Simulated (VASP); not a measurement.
Calculation: PBE GGA, VASP's PBE PAW potentials (set 64) (plane waves; VASP).

Input for VASP

INCAR:
```
ALGO  =  Normal
EDIFF  =  1E-6
EDIFFG  =  -0.02
ENCUT  =  620
GGA  =  PE
IBRION  =  2
ISIF  =  3
ISMEAR  =  0
LASPH  =  .TRUE.
LCHARG  =  .FALSE.
LREAL  =  .FALSE.
LWAVE  =  .FALSE.
NELM  =  100
NSW  =  40
PREC  =  Accurate
PSTRESS  =  100
SIGMA  =  0.05
SYSTEM  =  KF
```

### POSCAR
```
KF
1.0
  0.0000000000   2.5306948530   2.5306948530
  2.5306948530   0.0000000000   2.5306948530
  2.5306948530   2.5306948530   0.0000000000
K F
1 1
Direct
  1.0000000000   0.0000000000   1.0000000000
  0.5000000000   0.5000000000   0.5000000000
```

### KPOINTS
```
Automatic mesh
0
Gamma
9 9 9
0 0 0
```

POTCAR, in this order: K_sv F (PBE.64 set). Program: vasp_std.

Output

**OUTCAR**
```
 ion  position               nearest neighbor table
   1  0.000  0.000  0.000-   2 2.53   2 2.53   2 2.53   2 2.53   2 2.53   2 2.53
   2  0.500  0.500  0.500-   1 2.53   1 2.53   1 2.53   1 2.53   1 2.53   1 2.53
  LATTYP: Found a face centered cubic cell.
 ALAT       =     5.0613897060
 Subroutine PRICEL returns:
 Original cell was already a primitive cell.
 Subroutine GETGRP returns: Found 48 space group operations
The static configuration has the point symmetry O_h .
The dynamic configuration has the point symmetry O_h .
 Subroutine INISYM returns: Found 48 space group operations
 Subroutine IBZKPT returns following result:
 Found     35 irreducible k-points:

 Following reciprocal coordinates:
            Coordinates               Weight
  0.000000  0.000000  0.000000      1.000000
  0.111111  0.000000  0.000000      8.000000
  0.222222  0.000000  0.000000      8.000000
  0.333333  0.000000  0.000000      8.000000
  0.444444  0.000000  0.000000      8.000000
  0.111111  0.111111  0.000000      6.000000
  0.222222  0.111111  0.000000     24.000000
  0.333333  0.111111  0.000000     24.000000
  0.444444  0.111111  0.000000     24.000000
 -0.444444  0.111111  0.000000     24.000000
 -0.333333  0.111111  0.000000     24.000000
 -0.222222  0.111111  0.000000     24.000000
 -0.111111  0.111111  0.000000     12.000000
  0.222222  0.222222  0.000000      6.000000
  0.333333  0.222222  0.000000     24.000000
  0.444444  0.222222  0.000000     24.000000
 -0.444444  0.222222  0.000000     24.000000
 -0.333333  0.222222  0.000000     24.000000
 -0.222222  0.222222  0.000000     12.000000
  0.333333  0.333333  0.000000      6.000000
  0.444444  0.333333  0.000000     24.000000
 -0.444444  0.333333  0.000000     24.000000
 -0.333333  0.333333  0.000000     12.000000
  0.444444  0.444444  0.000000      6.000000
 -0.444444  0.444444  0.000000     12.000000
  0.333333  0.222222  0.111111     24.000000
  0.444444  0.222222  0.111111     48.000000
 -0.444444  0.222222  0.111111     48.000000
  0.444444  0.333333  0.111111     24.000000
 -0.444444  0.333333  0.111111     48.000000
 -0.333333  0.333333  0.111111     48.000000
 -0.222222  0.333333  0.111111     24.000000
 -0.444444  0.444444  0.111111     24.000000
 -0.333333  0.444444  0.111111     24.000000
 -0.333333  0.444444  0.222222     24.000000
   k-points           NKPTS =     35   k-points in BZ     NKDIM =     35   number of bands    NBANDS=     12
   number of dos      NEDOS =    301   number of ions     NIONS =      2
   total plane-waves  NPLWV =  27000
   dimension x,y,z NGX =    30 NGY =   30 NGZ =   30
   dimension x,y,z NGXF=    60 NGYF=   60 NGZF=   60
   ions per type =               1   1
   PREC   = accura    normal or accurate (medium, high low for compatibility)
   ISTART =      0    job   : 0-new  1-cont  2-samecut
   ICHARG =      2    charge: 1-file 2-atom 10-const
   ISPIN  =      1    spin polarized calculation?
   LNONCOLLINEAR =      F non collinear calculations
   LSORBIT =      F    spin-orbit coupling
   INIWAV =      1    electr: 0-lowe 1-rand  2-diag
   ENCUT  =  620.0 eV  45.57 Ry    6.75 a.u.   7.27  7.27  7.27*2*pi/ulx,y,z
   NELM   =    100;   NELMIN=  2; NELMDL= -5     # of ELM steps
   EDIFF  = 0.1E-05   stopping-criterion for ELM
   LREAL  =      F    real-space projection
   NLSPLINE    = F    spline interpolate recip. space projectors
   LMAXMIX     =    2 max onsite mixed and CHGCAR
   VOSKOWN=      0    Vosko Wilk Nusair interpolation
   EDIFFG = -.2E-01   stopping-criterion for IOM
   NSW    =     40    number of steps for IOM
   NBLOCK =      1;   KBLOCK =     40    inner block; outer block
   IBRION =      2    ionic relax: 0-MD 1-quasi-New 2-CG
...
```

File OSZICAR:
```
       N       E                     dE             d eps       ncg     rms          rms(c)
DAV:   1     0.137103860589E+03    0.13710E+03   -0.97194E+03   840   0.152E+03
DAV:   2    -0.351212958620E+01   -0.14062E+03   -0.12691E+03  1032   0.359E+02
DAV:   3    -0.917130499754E+01   -0.56592E+01   -0.56215E+01  1068   0.697E+01
DAV:   4    -0.933746581457E+01   -0.16616E+00   -0.16600E+00  1264   0.110E+01
DAV:   5    -0.933906570664E+01   -0.15999E-02   -0.15999E-02  1072   0.125E+00    0.678E+00
DAV:   6    -0.811770119958E+01    0.12214E+01   -0.42383E+00   908   0.210E+01    0.500E+00
DAV:   7    -0.810062703829E+01    0.17074E-01   -0.12268E-01  1120   0.335E+00    0.305E+00
DAV:   8    -0.809988797091E+01    0.73907E-03   -0.48091E-02   912   0.271E+00    0.219E-01
DAV:   9    -0.810087388713E+01   -0.98592E-03   -0.64686E-03  1116   0.700E-01    0.116E-01
DAV:  10    -0.810146334953E+01   -0.58946E-03   -0.12322E-03   888   0.385E-01    0.526E-02
DAV:  11    -0.810145799307E+01    0.53565E-05   -0.46135E-04   984   0.207E-01    0.258E-02
DAV:  12    -0.810144334600E+01    0.14647E-04   -0.83193E-05  1028   0.868E-02    0.453E-03
DAV:  13    -0.810144341803E+01   -0.72025E-07   -0.42156E-06   964   0.225E-02
   1 F= -.60782437E+01 E0= -.60782437E+01  d E =-.607824E+01
```

**OUTCAR**
```
------------------------ aborting loop because EDIFF is reached ----------------------------------------
  FORCE on cell =-STRESS in cart. coord.  units (eV):
  Direction    XX          YY          ZZ          XY          YZ          ZX
  --------------------------------------------------------------------------------------
  Total        2.0213719      2.0213719      2.0213719      0.0000000      0.0000000     -0.0000000
  in kB       99.9096564     99.9096564     99.9096564      0.0000000      0.0000000     -0.0000000
  external PRESSURE =      -0.0903436 kB  Pullay stress =     100.0000000 kB
  volume of cell :       32.42
      direct lattice vectors                 reciprocal lattice vectors
     0.000000000  2.530694853  2.530694853    -0.197574196  0.197574196  0.197574196
     2.530694853  0.000000000  2.530694853     0.197574196 -0.197574196  0.197574196
     2.530694853  2.530694853  0.000000000     0.197574196  0.197574196 -0.197574196
  FREE ENERGIE OF THE ION-ELECTRON SYSTEM (eV)
  ---------------------------------------------------
  free  energy   TOTEN  =        -8.1014434180 eV

  energy  without entropy=       -8.1014434180  energy(sigma->0) =       -8.10144342
  enthalpy is  TOTEN    =        -6.0782436866 eV   P V=        2.0231997314

 reached required accuracy - stopping structural energy minimisation
```
(Selected blocks of OUTCAR.)

The compound is KF in the rock salt structure. It was relaxed first under an external pressure of 10 GPa.
